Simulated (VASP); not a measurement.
# Sn2Pb (P1) in VASP: single point with PBE

Aim: the single point of Sn2Pb with PBE.

Program: VASP 6.6.1. These are calculated values, not measurements. Logs are shortened: lines on timing, memory, paths and dates and some standing lists are left out, and cuts for length are marked.

**1. The cell of the first run**

The typed cell holds 6 atoms: a = 3.413 Å, b = 5.593 Å, c = 9.239 Å, α = 97.05°, β = 87.00°, γ = 94.96°.

**2. Single point, PBE**

Contents of INCAR:

```
SYSTEM = Sn2Pb
PREC     = Accurate       ! precision mode
ENCUT    = 520            ! plane-wave cutoff, eV
EDIFF    = 1E-6           ! SCF threshold, eV
ISMEAR   = 0              ! smearing method
SIGMA    = 0.2            ! smearing width, eV
LREAL    = .FALSE.        ! projectors in reciprocal space
LASPH    = .TRUE.         ! aspherical terms in the spheres
NELM     = 80             ! most SCF steps
ALGO     = Fast           ! electronic algorithm
ISIF     = 2              ! what is computed and relaxed
LWAVE    = .FALSE.        ! write WAVECAR
LCHARG   = .TRUE.         ! write CHGCAR
GGA      = PE             ! functional
LELF     = .TRUE.         ! ELF
LVHAR    = .TRUE.       
NBANDS   = 51             ! bands
```

Contents of KPOINTS:

```
regular mesh
0
G
  8 4 2
  0 0 0
```

Contents of POSCAR:

```
Sn2Pb
1.0
   -0.1339452158      0.0799336144      3.4092973847
    5.5774678240     -0.3327155831     -0.2568957891
   -0.5757668491      9.2180466848      0.2449354598
Sn Pb
4 2
Direct
    0.0660161748      0.0020035445      0.3333105312
    0.0683257684      0.5024427425      0.8338268940
    0.2673020698      0.4977415756      0.1666612654
    0.2652116181      0.9977409910      0.6661622253
   -0.3334731578      1.0003485715     -0.0001686388
    0.6666175267      0.4997225747      0.5002077228
```

Potentials or basis: VASP PAW PBE potentials, release 64 (Sn_d, Pb_d).

On the command line:

```
$ cat potpaw_PBE.64/Sn_d/POTCAR potpaw_PBE.64/Pb_d/POTCAR > POTCAR
$ mpirun -np 1 vasp_std > vasp.out
```

OUTCAR:

```text
SYSTEM = Sn2Pb
   PREC = Accurate
   ENCUT = 520
   EDIFF = 1E-6
   ISMEAR = 0
   LREAL = .FALSE.
   LASPH = .TRUE.
   NELM = 80
   ISIF = 2
   GGA = PE

 ion  position               nearest neighbor table
   1  0.066  0.002  0.333-   3 3.16   4 3.19   3 3.34   6 3.37   5 3.43   6 3.51   6 3.55   5 3.61

   2  0.068  0.502  0.834-   4 3.16   3 3.19   4 3.34   5 3.37   6 3.44   5 3.51   5 3.55   6 3.61

   3  0.267  0.498  0.167-   1 3.16   2 3.19   1 3.34   5 3.37   6 3.43   5 3.51   5 3.55   6 3.61

   4  0.265  0.998  0.666-   2 3.16   1 3.19   2 3.34   6 3.37   5 3.44   6 3.50   6 3.55   5 3.61

   5  0.667  0.000  1.000-   3 3.37   2 3.37   1 3.43   4 3.44   2 3.51   3 3.51   2 3.55   3 3.55
                             4 3.61   1 3.61
   6  0.667  0.500  0.500-   1 3.37   4 3.37   3 3.43   2 3.44   4 3.50   1 3.51   4 3.55   1 3.55
                             2 3.61   3 3.61

  LATTYP: Found a triclinic cell.
 ALAT       =     5.5932854776
 B/A-ratio  =     1.8229687925
 C/A-ratio  =     0.6101715745
 COS(alpha) =     0.0000141845
 COS(beta)  =     0.0864107040
 COS(gamma) =     0.4373671026

  Lattice vectors:

 A1 = (  -5.5774678240,   0.3327155831,   0.2568957891)
 A2 = (  -5.0017009749,  -8.8853311017,   0.0119603293)
 A3 = (  -0.1339452158,   0.0799336144,   3.4092973847)

Analysis of symmetry for initial positions (statically):
=====================================================================
 Subroutine PRICEL returns:
 Original cell was already a primitive cell.

 Routine SETGRP: Setting up the symmetry group for a
 triclinic supercell.

 Subroutine GETGRP returns: Found  1 space group operations
 (whereof  1 operations were pure point group operations)
 out of a pool of  2 trial point group operations.

The static configuration has the point symmetry C_1 .

Analysis of symmetry for dynamics (positions and initial velocities):
=====================================================================
 Subroutine PRICEL returns:
 Original cell was already a primitive cell.

 Routine SETGRP: Setting up the symmetry group for a
 triclinic supercell.

 Subroutine GETGRP returns: Found  1 space group operations
 (whereof  1 operations were pure point group operations)
 out of a pool of  2 trial point group operations.

The dynamic configuration has the point symmetry C_1 .

 Subroutine INISYM returns: Found  1 space group operations
 (whereof  1 operations are pure point group operations),
[... 94 lines left out ...]
 SYSTEM =  Sn2Pb
   PREC   = accura    normal or accurate (medium, high low for compatibility)
   ISTART =      0    job   : 0-new  1-cont  2-samecut
   ICHARG =      2    charge: 1-file 2-atom 10-const
   ISPIN  =      1    spin polarized calculation?
   LNONCOLLINEAR =      F non collinear calculations
   LSORBIT =      F    spin-orbit coupling
   LASPH  =      T    aspherical Exc in radial PAW
   ENCUT  =  520.0 eV  38.22 Ry    6.18 a.u.   6.35 10.40 17.18*2*pi/ulx,y,z
   NELM   =     80;   NELMIN=  2; NELMDL= -5     # of ELM steps
   EDIFF  = 0.1E-05   stopping-criterion for ELM
   LREAL  =      F    real-space projection
[... 7 lines left out ...]
   TEBEG  =    0.0;   TEEND  =   0.0 temperature during run
   PSTRESS=    0.0 pullay stress
   NELECT =      84.0000    total number of electrons
   NUPDOWN=      -1.0000    fix difference up-down
   EMIN   =  10.00;   EMAX   =-10.00  energy-range for DOS
   EFERMI =   0.00;   METHOD = LEGACY
   ISMEAR =     0;   SIGMA  =   0.20  broadening in eV -4-tet -1-fermi 0-gaus
   EFERMI_NEDOS =   21; number of points for ismear=-14 and -15
   IALGO  =     68    algorithm
   IMIX   =      4    mixing-type and parameters
     AMIX     =   0.40;   BMIX     =  1.00
     AMIX_MAG =   1.60;   BMIX_MAG =  1.00
  volume/ion in A,a.u.               =      29.04       195.96
  Fermi-wavevector in a.u.,A,eV,Ry     =   1.283699  2.425838 22.420795  1.647882
  Thomas-Fermi vector in A             =   2.415936
   LORBIT       =      0    0 simple, 1 ext, 2 COOP (PROOUT), +10 PAW based schemes
   GGA     = PE    functional components
   LHFCALC =     F    Hartree Fock is set to
   AEXX    =    0.0000 exact exchange contribution
   IVDW    =     0    specifies the selected vdW correction
   LEPSILON=     F    determine dielectric tensor
   LRPA    =     F    only Hartree local field effects (RPA)
 non-spin polarized calculation
 RMM-DIIS sequential band-by-band and
 Gauss-broadening in eV      SIGMA  =   0.20
  energy-cutoff  :      520.00
  volume of cell :      174.23
 maximum number of plane-waves:      4720
 NGX is ok and might be reduce to    28
   NGX = 13   NGY = 21   NGZ = 35

 number of electron      83.9999999 magnetization

 Free energy of the ion-electron system (eV)
  ---------------------------------------------------
  ext. energy  EPLUGINS =         0.00000000
  ---------------------------------------------------
  free energy    TOTEN  =       -22.35634595 eV

  energy without entropy =      -22.31900257  energy(sigma->0) =      -22.33767426

 E-fermi :   7.5460     XC(G=0): -10.1670

 val. band max:        7.5357647873   @ k =  -0.3750   0.2500  -0.0000
 cond. band min:       7.5903314045   @ k =  -0.2500   0.2500   0.5000
 fundamental gap:      0.0545666171
 Fermi energy:         7.5459517864

 k-point     1 :       0.0000    0.0000    0.0000
  band No.  band energies     occupation
      1     -14.0719      2.00000
      2     -14.0688      2.00000
      3     -14.0649      2.00000
      4     -14.0551      2.00000
      5     -14.0537      2.00000
      6     -14.0247      2.00000
[... 1285 lines left out ...]
     50      12.6440      0.00000
     51      13.1620      0.00000

 [... further k-points ...]
[... 5 lines left out ...]
  --------------------------------------------------------------------------------------
  -------------------------------------------------------------------------------------
  Total       -0.0840349     -0.0947739     -0.0809339      0.0076247     -0.0082712     -0.0047663
  in kB       -0.7727800     -0.8715344     -0.7442627      0.0701165     -0.0760619     -0.0438310
  external PRESSURE =      -0.7961924 kB  Pullay stress =       0.0000000 kB

 VOLUME and BASIS-vectors are now :
 -----------------------------------------------------------------------------
  energy-cutoff  :      520.00
  volume of cell :      174.23
      direct lattice vectors                 reciprocal lattice vectors
    -0.133945216  0.079933614  3.409297385     0.013124188 -0.006992084  0.293995129
     5.577467824 -0.332715583 -0.256895789     0.180267946  0.011078399  0.006822665
    -0.575766849  9.218046685  0.244935460     0.006392774  0.108943347 -0.002303100

 POSITION                                       TOTAL-FORCE (eV/Angst)
 -----------------------------------------------------------------------------------
     -0.18958      3.07708      0.30619         0.002117      0.002690     -0.000401
      2.31312      7.52455      0.30810         0.001089      0.000222     -0.000975
      2.64438      1.39205      0.82427        -0.000174     -0.002055     -0.000119
      5.14579      5.82995      0.81104        -0.001435      0.000076      0.000548
     -0.66300      9.26965      2.51719        -0.002091     -0.000329      0.000936
      2.40989      4.49796      2.26684         0.000495     -0.000604      0.000010
 -----------------------------------------------------------------------------------
    total drift:                                0.000183     -0.000147     -0.000196

  FREE ENERGIE OF THE ION-ELECTRON SYSTEM (eV)
  ---------------------------------------------------
  free  energy   TOTEN  =       -22.3563459457 eV

  energy  without entropy=      -22.3190025704  energy(sigma->0) =      -22.33767426
```

OSZICAR:

```text
N       E                     dE             d eps       ncg     rms          rms(c)
DAV:   1     0.100268490902E+04    0.10027E+04   -0.40911E+04  3779   0.243E+03
DAV:   2     0.145248373019E+03   -0.85744E+03   -0.84299E+03  3672   0.668E+02
DAV:   3    -0.116168622856E+02   -0.15687E+03   -0.15351E+03  3998   0.258E+02
DAV:   4    -0.220537685378E+02   -0.10437E+02   -0.10246E+02  4282   0.695E+01
DAV:   5    -0.224332338687E+02   -0.37947E+00   -0.37836E+00  4754   0.139E+01    0.282E+00
RMM:   6    -0.223665529482E+02    0.66681E-01   -0.22605E-01  4529   0.382E+00    0.157E+00
RMM:   7    -0.223536724149E+02    0.12881E-01   -0.14288E-01  4594   0.251E+00    0.275E-01
RMM:   8    -0.223552123708E+02   -0.15400E-02   -0.41008E-02  5649   0.177E+00    0.655E-02
RMM:   9    -0.223561249403E+02   -0.91257E-03   -0.10769E-02  6029   0.557E-01    0.761E-02
RMM:  10    -0.223562431811E+02   -0.11824E-03   -0.19708E-03  5170   0.350E-01    0.228E-02
RMM:  11    -0.223563294759E+02   -0.86295E-04   -0.11366E-03  6222   0.171E-01    0.461E-03
RMM:  12    -0.223563430364E+02   -0.13560E-04   -0.16227E-04  5986   0.656E-02    0.714E-03
RMM:  13    -0.223563463023E+02   -0.32659E-05   -0.48105E-05  5208   0.316E-02    0.440E-03
RMM:  14    -0.223563459457E+02    0.35652E-06   -0.95642E-06  3996   0.196E-02
   1 F= -.22356346E+02 E0= -.22337674E+02  d E =-.373434E-01
```

stdout:

```text
POSCAR found type information on POSCAR SnPb
 POSCAR found :  2 types and       6 ions
 scaLAPACK will be used
 LDA part: xc-table for (Slater+PW92), standard interpolation
 POSCAR, INCAR and KPOINTS ok, starting setup
 FFT: planning ... GRIDC
 FFT: planning ... GRID_SOFT
 FFT: planning ... GRID
 WAVECAR not read
 entering main loop
```

Run time: 2.7 min. Hardware: 1 thread of AMD EPYC 9R45 (Zen 5), shared host; peak memory 0.39 GiB.

Results:

```yaml
Free_energy: -22.3563 eV
Pressure: -0.1 GPa
Largest_force: 0.003 eV/Å
Band_gap_on_the_k_mesh: zero (bands 42 and 43 overlap by 2.62 eV)
```

Forces on the atoms (eV/Å):
```
Sn   0.002  0.003  0.000
Sn   0.001  0.000 -0.001
Sn   0.000 -0.002  0.000
Sn  -0.001  0.000  0.001
Pb  -0.002  0.000  0.001
Pb   0.000 -0.001  0.000
```

Caveat: spin-orbit coupling is left out, which moves the levels of the heavy elements.

The gap in the log of VASP goes by the Fermi energy; the results here count the filled bands.